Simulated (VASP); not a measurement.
Data:

```
Na
1.0
   -2.13000     2.13000     2.13000
    2.13000    -2.13000     2.13000
    2.13000     2.13000    -2.13000
Na
1
Direct
  0.00000   0.00000   0.00000
```

These are PBE GGA with D4 dispersion, VASP's PBE PAW potentials (set 64) (plane waves; VASP 6.6.1) values and carry that method's errors. Run with 520 eV cut-off, 11×11×11 Γ-centred mesh, first-order Methfessel-Paxton smearing of 0.10 eV, potentials Na_pv.

Energy and stress use the plane-wave basis of the starting cell.

**Question.** The ions, cell shape and volume are relaxed. Predict the relaxed structure.

**Answer.** 
```
Na
1.0
   -2.09282     2.09282     2.09282
    2.09282    -2.09282     2.09282
    2.09282     2.09282    -2.09282
Na
1
Direct
  0.00000   0.00000   0.00000
```
Space group Im-3m (229), at a tolerance of 0.03 Å.

**Question.** How do energy and volume change from the first to the last step?

**Answer.** The energy (σ→0) changes by -2.5 meV/atom and the volume by -5.1 %, in 5 ionic steps.

The compound is Na in the bcc structure. This run relaxes it. Symmetry was kept, so distortions that lower it aren't found.
